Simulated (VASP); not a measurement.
# A VASP 6.6.1 single-point calculation on GeSe

INCAR

```
LWAVE = .FALSE.
NSW = 0
ISMEAR = -1
IBRION = -1
LREAL = .FALSE.
ENCUTT = 520
PREC = Accurate
LCHARG = .FALSE.
EDIFF = 1E-7
NELM = 77
NBANDS = 17
ISIF = 2
GGA = PE
LASPH = .TRUE.
SIGMA = 0.02
```

KPOINTS

```
KPOINTS created by Atomic Simulation Environment
0
Gamma
8 8 8
0 0 0
```

POSCAR

```
Ge Se
 1.0000000000000000
     0.0688827582000000    2.8235555123000000    2.8235555123000000
     2.8235555123000000    0.0688827582000000    2.8235555123000000
     2.8235555123000000    2.8235555123000000    0.0688827582000000
 Ge  Se
   1   1
Cartesian
  0.0000000000000000  0.0000000000000000  0.0000000000000000
  2.8579968914000013  2.8579968914000013  2.8579968914000013
```

The recommended PBE PAW datasets give the neutral cell 20 valence electrons.

Command

```
mpirun -np 1 vasp_std
```

OSZICAR

```
N       E                     dE             d eps       ncg     rms          rms(c)
DAV:   1     0.935375376740E+02    0.93538E+02   -0.77528E+03  2393   0.186E+03
DAV:   2     0.159245760164E+01   -0.91945E+02   -0.88725E+02  2458   0.341E+02
DAV:   3    -0.830780730708E+01   -0.99003E+01   -0.98560E+01  2531   0.823E+01
DAV:   4    -0.850086497434E+01   -0.19306E+00   -0.19299E+00  2760   0.116E+01
DAV:   5    -0.850301135489E+01   -0.21464E-02   -0.21463E-02  2625   0.138E+00    0.326E+00
DAV:   6    -0.841869398877E+01    0.84317E-01   -0.21519E-01  3227   0.291E+00    0.199E+00
DAV:   7    -0.842005081230E+01   -0.13568E-02   -0.42179E-02  2532   0.976E-01    0.893E-01
DAV:   8    -0.842181964671E+01   -0.17688E-02   -0.51883E-03  2879   0.795E-01    0.916E-02
DAV:   9    -0.842175902088E+01    0.60626E-04   -0.67855E-04  3151   0.326E-01    0.347E-02
DAV:  10    -0.842178687852E+01   -0.27858E-04   -0.83326E-05  2667   0.584E-02    0.105E-02
DAV:  11    -0.842178839070E+01   -0.15122E-05   -0.19727E-05  3136   0.588E-02    0.262E-03
DAV:  12    -0.842178834566E+01    0.45044E-07   -0.11741E-06  2870   0.936E-03    0.180E-03
DAV:  13    -0.842178812048E+01    0.22518E-06   -0.12153E-07  2160   0.462E-03    0.529E-04
DAV:  14    -0.842178806981E+01    0.50674E-07   -0.26836E-08  1286   0.891E-04
   1 F= -.84217881E+01 E0= -.84217128E+01  d E =-.150469E-03
```

From OUTCAR

```
k-points           NKPTS =     65   k-points in BZ     NKDIM =     65   number of bands    NBANDS=     17

   NELECT =      20.0000    total number of electrons

   dimension x,y,z NGX =    24 NGY =   24 NGZ =   24
   dimension x,y,z NGXF=    48 NGYF=   48 NGZF=   48

  energy-cutoff  :      310.29
  volume of cell :       43.37
      direct lattice vectors                 reciprocal lattice vectors
     0.068882758  2.823555512  2.823555512    -0.183697116  0.179322411  0.179322411
     2.823555512  0.068882758  2.823555512     0.179322411 -0.183697116  0.179322411
     2.823555512  2.823555512  0.068882758     0.179322411  0.179322411 -0.183697116

 k-points in reciprocal lattice and weights: KPOINTS created by Atomic Simulation Env
   0.00000000  0.00000000  0.00000000       0.002
   0.12500000  0.00000000 -0.00000000       0.012
   0.25000000  0.00000000 -0.00000000       0.012
   0.37500000  0.00000000 -0.00000000       0.012
   0.50000000  0.00000000 -0.00000000       0.006
   0.12500000  0.12500000  0.00000000       0.012
   0.25000000  0.12500000  0.00000000       0.023
   0.37500000  0.12500000  0.00000000       0.023
   ...

 E-fermi :   5.6241

 k-point     1 :       0.0000    0.0000    0.0000
  band No.  band energies     occupation
      1     -19.6624      2.00000
      2     -19.6624      2.00000
      3     -19.6594      2.00000
      4     -19.6588      2.00000
      5     -19.6588      2.00000
      6      -9.6045      2.00000
      7       0.0782      2.00000
      8       2.8348      2.00000
      9       3.2452      2.00000
     10       3.2452      2.00000
     11       9.5949      0.00000
     12       9.5949      0.00000
     13       9.7366      0.00000
     14      11.0910      0.00000
     15      11.6274      0.00000
     16      11.6274      0.00000
     17      13.8791      0.00000

 k-point     2 :       0.1250    0.0000   -0.0000
  band No.  band energies     occupation
      1     -19.6627      2.00000
      2     -19.6625      2.00000
      3     -19.6590      2.00000
      4     -19.6584      2.00000
      5     -19.6581      2.00000
      6      -9.4426      2.00000
      7      -0.6922      2.00000
      8       2.8942      2.00000
      9       3.2393      2.00000
     10       3.6832      2.00000
     11       8.7436      0.00000
     12       8.7744      0.00000
     13       8.9045      0.00000
     14      11.5036      0.00000
     15      11.5981      0.00000
     16      12.0743      0.00000
     17      15.1030      0.00000

 k-point     3 :       0.2500    0.0000   -0.0000
  band No.  band energies     occupation
      1     -19.6640      2.00000
      2     -19.6634      2.00000
      3     -19.6582      2.00000
      4     -19.6570      2.00000
      5     -19.6560      2.00000
      6      -8.9878      2.00000
      7      -2.1540      2.00000
      8       2.9781      2.00000
      9       3.2555      2.00000
     10       4.3716      2.00000
     11       7.3432      0.00000
     12       7.4744      0.00000
     13       7.5912      0.00000
     14      12.0070      0.00000
     15      12.7833      0.00000
     16      13.3040      0.00000
     17      17.6222      0.00000

 ...

  Total        0.7133827      0.7133827      0.7133827     -0.1878054     -0.1878054     -0.1878054
  in kB       26.3512599     26.3512599     26.3512599     -6.9372408     -6.9372408     -6.9372408
  external PRESSURE =      26.3512599 kB  Pullay stress =       0.0000000 kB

 POSITION                                       TOTAL-FORCE (eV/Angst)
 -----------------------------------------------------------------------------------
      0.00000      0.00000      0.00000         0.000000      0.000000      0.000000
      2.85800      2.85800      2.85800        -0.000000     -0.000000     -0.000000
 -----------------------------------------------------------------------------------
    total drift:                                0.000000     -0.000000     -0.000000

  FREE ENERGIE OF THE ION-ELECTRON SYSTEM (eV)
  ---------------------------------------------------
  free  energy   TOTEN  =        -8.4217880698 eV

  energy  without entropy=       -8.4216376011  energy(sigma->0) =       -8.42171284
```

It converged. Results: gap between bands v and c on the k mesh -0.11 eV (bands overlap: a metal); least direct gap on the k mesh 0.21 eV; pressure 2.6 GPa. Band v is the last that the valence electrons fill when counted band by band, and c is the next.

One setting is odd (misspelt tag), but here it hardly changes the result.

On sound settings PBE gives a gap of -0.10 eV on its mesh and a pressure of 3.0 GPa for the intended cell. This run's energy (σ→0) differs from it by 0 meV an atom.

The run took about 14 s on one core of a shared host (Intel Xeon Platinum 8488C) and held 0.15 GiB at most.
